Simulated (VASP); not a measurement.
# LiLaO2 (alpha-NaFeO2 type (invented)) (R-3m) in VASP: single point with PBE

Aim: the single point of LiLaO2 (alpha-NaFeO2 type (invented)) with PBE.

Program: VASP 6.6.1. These are calculated values, not measurements. Logs are shortened: lines on timing, memory, paths and dates and some standing lists are left out, and cuts for length are marked.

### 1 The cell of the first run

Symmetry: R-3m, No. 166, trigonal system. Conventional cell: a = 3.640 Å, b = 3.640 Å, c = 15.334 Å, α = 90.00°, β = 90.00°, γ = 120.00°. Within 3.4 Å of Li (site symmetry -3m) lie 6 O at 2.49 Å and 6 La at 3.31 Å. Within 3.4 Å of La (site symmetry -3m) lie 6 O at 2.43 Å and 6 Li at 3.31 Å. Within 3.4 Å of O (site symmetry 3m) lie 3 La at 2.43 Å and 3 Li at 2.49 Å and 6 O at 3.23 to 3.39 Å.

### 2 Single point, PBE, non-collinear spin, zero start, spin-orbit coupling

INCAR

```
SYSTEM = LiLaO2
PREC = Accurate
ENCUT = 520
EDIFF = 1E-7
ISMEAR = 0
SIGMA = 0.01
LREAL = .FALSE.
LASPH = .TRUE.
NELM = 150
ALGO = Normal
ISIF = 2
LWAVE = .FALSE.
LCHARG = .FALSE.
MAGMOM = 0 0 0 0 0 0 0 0 0 0 0 0
LORBIT = 11
LSORBIT = .TRUE.
GGA_COMPAT = .FALSE.
LORBMOM = .TRUE.
LMAXMIX = 6
GGA = PE
NBANDS = 40
```

KPOINTS

```
Automatic mesh
0
G
  9 9 9
  0 0 0
```

POSCAR

```
LiLaO2
1.0
    1.8198819584      1.0507093386      5.1114468042
   -1.8198819584      1.0507093386      5.1114468042
    0.0000000000     -2.1014186772      5.1114468042
Li La O
1 1 2
Direct
    1.0000000000      0.0000000000      0.0000000000
    0.5000000000      0.5000000000      0.5000000000
    0.2467036972      0.2467036972      0.2467036972
    0.7532963028      0.7532963028      0.7532963028
```

Potentials or basis: VASP PAW PBE potentials, release 64 (Li_sv, La, O).

Launch:

```
> cat potpaw_PBE.64/Li_sv/POTCAR potpaw_PBE.64/La/POTCAR potpaw_PBE.64/O/POTCAR > POTCAR
> mpirun -np 1 vasp_ncl > vasp.out
```

OUTCAR:

```text
SYSTEM = LiLaO2
   PREC = Accurate
   ENCUT = 520
   EDIFF = 1E-7
   ISMEAR = 0
   LREAL = .FALSE.
   LASPH = .TRUE.
   NELM = 150
   ISIF = 2
   LORBIT = 11
   LSORBIT = .TRUE.
   GGA = PE

 ion  position               nearest neighbor table
   1  0.000  0.000  0.000-
   2  0.500  0.500  0.500-   3 2.43   3 2.43   4 2.43   4 2.43   3 2.43   4 2.43
   3  0.247  0.247  0.247-   2 2.43   2 2.43   2 2.43
   4  0.753  0.753  0.753-   2 2.43   2 2.43   2 2.43

  LATTYP: Found a trigonal (rhomboedric) cell.
 ALAT       =     5.5265585032
 COS(alpha) =     0.7831262988

  Lattice vectors:

 A1 = (   1.8198819584,   1.0507093386,   5.1114468042)
 A2 = (  -1.8198819584,   1.0507093386,   5.1114468042)
 A3 = (   0.0000000000,  -2.1014186772,   5.1114468042)

Analysis of symmetry for initial positions (statically):
=====================================================================
 Subroutine PRICEL returns:
 Original cell was already a primitive cell.

 Routine SETGRP: Setting up the symmetry group for a
 trigonal (rhombohedral) supercell.

 Subroutine GETGRP returns: Found 12 space group operations
 (whereof 12 operations were pure point group operations)
 out of a pool of 12 trial point group operations.

The static configuration has the point symmetry D_3d.

Analysis of symmetry for dynamics (positions and initial velocities):
=====================================================================
 Subroutine PRICEL returns:
 Original cell was already a primitive cell.

 Routine SETGRP: Setting up the symmetry group for a
 trigonal (rhombohedral) supercell.

 Subroutine GETGRP returns: Found 12 space group operations
 (whereof 12 operations were pure point group operations)
 out of a pool of 12 trial point group operations.

The dynamic configuration has the point symmetry D_3d.

Analysis of structural, dynamic, and magnetic symmetry:
=====================================================================
 Subroutine PRICEL returns:
 Original cell was already a primitive cell.

 Routine SETGRP: Setting up the symmetry group for a
 trigonal (rhombohedral) supercell.

 Subroutine GETGRP returns: Found 12 space group operations
 (whereof 12 operations were pure point group operations)
 out of a pool of 12 trial point group operations.

The overall configuration has the point symmetry D_3d.

 Subroutine INISYM returns: Found 12 space group operations
 (whereof 12 operations are pure point group operations),
 and found     1 'primitive' translations

----------------------------------------------------------------------------------------

                                     Primitive cell

  volume of cell :      58.6436

  direct lattice vectors                    reciprocal lattice vectors
     1.819881958  1.050709339  5.111446804     0.274743094  0.158622999  0.065213108
    -1.819881958  1.050709339  5.111446804    -0.274743094  0.158622999  0.065213108
     0.000000000 -2.101418677  5.111446804     0.000000000 -0.317245999  0.065213108

  length of vectors
     5.526558503  5.526558503  5.526558503     0.323879257  0.323879257  0.323879257

  position of ions in fractional coordinates (direct lattice)
     0.000000000  0.000000000  0.000000000
     0.500000000  0.500000000  0.500000000
     0.246703697  0.246703697  0.246703697
     0.753296303  0.753296303  0.753296303

  ion indices of the primitive-cell ions
   primitive index   ion index
                 1           1
                 2           2
                 3           3
                 4           4

----------------------------------------------------------------------------------------

 KPOINTS: Automatic mesh

Automatic generation of k-mesh.
 Grid dimensions read from file:
 generate k-points for:    9    9    9

 Generating k-lattice:

  Cartesian coordinates                     Fractional coordinates (reciprocal lattice)
     0.030527010  0.017624778  0.007245901     0.111111111  0.000000000 -0.000000000
    -0.030527010  0.017624778  0.007245901     0.000000000  0.111111111 -0.000000000
     0.000000000 -0.035249555  0.007245901    -0.000000000 -0.000000000  0.111111111

  Length of vectors
     0.035986584  0.035986584  0.035986584

  Shift w.r.t. Gamma in fractional coordinates (k-lattice)
[... 70 lines left out ...]
   IMIX   =      4    mixing-type and parameters
     AMIX     =   0.40;   BMIX     =  1.00
     AMIX_MAG =   1.60;   BMIX_MAG =  1.00
  volume/ion in A,a.u.               =      14.66        98.94
  Fermi-wavevector in a.u.,A,eV,Ry     =   1.248319  2.358981 21.201969  1.558301
  Thomas-Fermi vector in A             =   2.382411
   LORBIT       =     11    0 simple, 1 ext, 2 COOP (PROOUT), +10 PAW based schemes
   GGA     = PE    functional components
   LHFCALC =     F    Hartree Fock is set to
   AEXX    =    0.0000 exact exchange contribution
   IVDW    =     0    specifies the selected vdW correction
   LEPSILON=     F    determine dielectric tensor
   LRPA    =     F    only Hartree local field effects (RPA)
 Gauss-broadening in eV      SIGMA  =   0.01
  energy-cutoff  :      520.00
  volume of cell :       58.64
 maximum number of plane-waves:      3184
 NGX is ok and might be reduce to    42
   NGX = 21   NGY = 21   NGZ = 21

 number of electron      25.9999998 magnetization      -0.0000000      0.0000000     -0.0000000

 number of electron      25.9999998 magnetization       0.0000000      0.0000000      0.0000000

 number of electron      25.9999998 magnetization      -0.0000000     -0.0000000     -0.0000000

 number of electron      25.9999998 magnetization      -0.0000000      0.0000000      0.0000000

 Free energy of the ion-electron system (eV)
  ---------------------------------------------------
  ext. energy  EPLUGINS =         0.00000000
  ---------------------------------------------------
  free energy    TOTEN  =       -27.62083067 eV

  energy without entropy =      -27.62083067  energy(sigma->0) =      -27.62083067

 E-fermi :   4.3457     XC(G=0):  -9.8389

 val. band max:        4.2128187249   @ k =  -0.4444   0.1111   0.1111
 cond. band min:       8.3240148919   @ k =   0.4444   0.4444  -0.0000
 fundamental gap:      4.1111961671
 Fermi energy:         4.3456812769

 k-point     1 :       0.0000    0.0000    0.0000
  band No.  band energies     occupation
      1     -40.4238      1.00000
      2     -40.4238      1.00000
      3     -25.5522      1.00000
      4     -25.5522      1.00000
      5     -12.4979      1.00000
      6     -12.4979      1.00000
[... 973 lines left out ...]
     37       9.8484      0.00000
     38       9.8484      0.00000

 [... further k-points ...]

 [bands above 38 left out]

------------------------ aborting loop because EDIFF is reached ----------------------------------------

  FORCE on cell =-STRESS in cart. coord.  units (eV):
  Direction    XX          YY          ZZ          XY          YZ          ZX
  --------------------------------------------------------------------------------------
  -------------------------------------------------------------------------------------
  Total       -0.1108332     -0.1108332     -0.0815055      0.0000000     -0.0000000      0.0000000
  in kB       -3.0280255     -3.0280255     -2.2267764      0.0000000     -0.0000000      0.0000000
  external PRESSURE =      -2.7609424 kB  Pullay stress =       0.0000000 kB

 VOLUME and BASIS-vectors are now :
 -----------------------------------------------------------------------------
  energy-cutoff  :      520.00
  volume of cell :       58.64
      direct lattice vectors                 reciprocal lattice vectors
     1.819881958  1.050709339  5.111446804     0.274743094  0.158622999  0.065213108
    -1.819881958  1.050709339  5.111446804    -0.274743094  0.158622999  0.065213108
     0.000000000 -2.101418677  5.111446804     0.000000000 -0.317245999  0.065213108

 POSITION                                       TOTAL-FORCE (eV/Angst)
 -----------------------------------------------------------------------------------
      0.00000      0.00000      0.00000         0.000000     -0.000000     -0.000000
      0.00000      0.00000      7.66717         0.000000      0.000000     -0.000000
      0.00000      0.00000      3.78304         0.000000      0.000000     -0.014421
      0.00000      0.00000     11.55130         0.000000      0.000000      0.014421
 -----------------------------------------------------------------------------------
    total drift:                                0.000000      0.000000      0.000000

  FREE ENERGIE OF THE ION-ELECTRON SYSTEM (eV)
  ---------------------------------------------------
  free  energy   TOTEN  =       -27.6208306698 eV

  energy  without entropy=      -27.6208306698  energy(sigma->0) =      -27.62083067

 orbital moment (x)

 # of ion     p       d       f       tot
 ------------------------------------------------
  1         0.000   0.000   0.000   0.000
  2         0.000   0.000   0.000   0.000
  3        -0.000   0.000   0.000  -0.000
  4        -0.000   0.000   0.000  -0.000
 ------------------------------------------------
           -0.000   0.000   0.000   0.000

 orbital moment (y)

 # of ion     p       d       f       tot
 ------------------------------------------------
  1         0.000   0.000   0.000   0.000
  2        -0.000   0.000   0.000   0.000
  3        -0.000   0.000   0.000  -0.000
  4         0.000   0.000   0.000   0.000
 ------------------------------------------------
           -0.000   0.000   0.000  -0.000

 orbital moment (z)

 # of ion     p       d       f       tot
 ------------------------------------------------
  1         0.000   0.000   0.000   0.000
  2         0.000   0.000   0.000   0.000
  3         0.000   0.000   0.000   0.000
  4         0.000   0.000   0.000   0.000
 ------------------------------------------------
            0.000   0.000   0.000   0.000

 Spin-Orbit-Coupling matrix elements

 Ion:    1  E_soc:     -0.0000000
 l=   1
     0.0000000     0.0000000    -0.0000000
     0.0000000     0.0000000     0.0000000
    -0.0000000     0.0000000     0.0000000
 l=   2
     0.0000000     0.0000000     0.0000000     0.0000000     0.0000000
     0.0000000     0.0000000     0.0000000     0.0000000     0.0000000
     0.0000000     0.0000000     0.0000000     0.0000000     0.0000000
     0.0000000     0.0000000     0.0000000     0.0000000     0.0000000
     0.0000000     0.0000000     0.0000000     0.0000000     0.0000000
 l=   3
     0.0000000     0.0000000     0.0000000     0.0000000     0.0000000     0.0000000     0.0000000
     0.0000000     0.0000000     0.0000000     0.0000000     0.0000000     0.0000000     0.0000000
     0.0000000     0.0000000     0.0000000     0.0000000     0.0000000     0.0000000     0.0000000
     0.0000000     0.0000000     0.0000000     0.0000000     0.0000000     0.0000000     0.0000000
[... 49 lines left out ...]
 l=   2
     0.0000000     0.0000000     0.0000000     0.0000000     0.0000000
     0.0000000     0.0000000     0.0000000     0.0000000     0.0000000
     0.0000000     0.0000000     0.0000000     0.0000000     0.0000000
     0.0000000     0.0000000     0.0000000     0.0000000     0.0000000
     0.0000000     0.0000000     0.0000000     0.0000000     0.0000000
 l=   3
     0.0000000     0.0000000     0.0000000     0.0000000     0.0000000     0.0000000     0.0000000
     0.0000000     0.0000000     0.0000000     0.0000000     0.0000000     0.0000000     0.0000000
     0.0000000     0.0000000     0.0000000     0.0000000     0.0000000     0.0000000     0.0000000
     0.0000000     0.0000000     0.0000000     0.0000000     0.0000000     0.0000000     0.0000000
     0.0000000     0.0000000     0.0000000     0.0000000     0.0000000     0.0000000     0.0000000
     0.0000000     0.0000000     0.0000000     0.0000000     0.0000000     0.0000000     0.0000000
     0.0000000     0.0000000     0.0000000     0.0000000     0.0000000     0.0000000     0.0000000

 total charge

# of ion       s       p       d       f       tot
--------------------------------------------------
    1        2.005   0.031   0.000   0.000   2.036
    2        2.023   5.710   0.678   0.269   8.680
    3        1.565   3.405   0.000   0.000   4.970
    4        1.565   3.405   0.000   0.000   4.970
--------------------------------------------------
tot          7.157  12.551   0.678   0.269  20.654

 magnetization (x)

# of ion       s       p       d       f       tot
--------------------------------------------------
    1        0.000   0.000   0.000   0.000   0.000
    2       -0.000   0.000   0.000   0.000   0.000
    3        0.000   0.000   0.000   0.000   0.000
    4        0.000   0.000   0.000   0.000   0.000
--------------------------------------------------
tot         -0.000   0.000   0.000   0.000   0.000

 magnetization (y)

# of ion       s       p       d       f       tot
--------------------------------------------------
    1        0.000   0.000   0.000   0.000   0.000
    2        0.000   0.000   0.000   0.000   0.000
    3        0.000   0.000   0.000   0.000   0.000
    4        0.000   0.000   0.000   0.000   0.000
--------------------------------------------------
tot          0.000   0.000   0.000   0.000   0.000

 magnetization (z)

# of ion       s       p       d       f       tot
--------------------------------------------------
    1        0.000   0.000   0.000   0.000   0.000
    2        0.000   0.000   0.000   0.000   0.000
    3        0.000   0.000   0.000   0.000   0.000
    4        0.000   0.000   0.000   0.000   0.000
--------------------------------------------------
tot          0.000   0.000   0.000   0.000   0.000
```

Run time: 12 min. Hardware: 1 thread of AMD EPYC 9R45 (Zen 5), shared host; peak memory 0.71 GiB.

Results:

```yaml
Free_energy: -27.6208 eV
Largest_force: 0.014 eV/Å
Net_moment: 0.00 μB per cell
Valence_electrons_inside_the_program's_atomic_spheres: Li 2.04; La 8.68; O 4.97
```

Forces on the atoms (eV/Å):
```
Li   0.000  0.000  0.000
La   0.000  0.000  0.000
O    0.000  0.000 -0.014
O    0.000  0.000  0.014
```

Moments on the atoms (μB; x, y, z):
```
Li  0.00 0.00 0.00
La  0.00 0.00 0.00
O   0.00 0.00 0.00
O   0.00 0.00 0.00
```

Caveat: the cutoff is under 1.25 times the usual one of these potentials, so pressure, stress and relaxed cells hold a basis-set (Pulay) error.
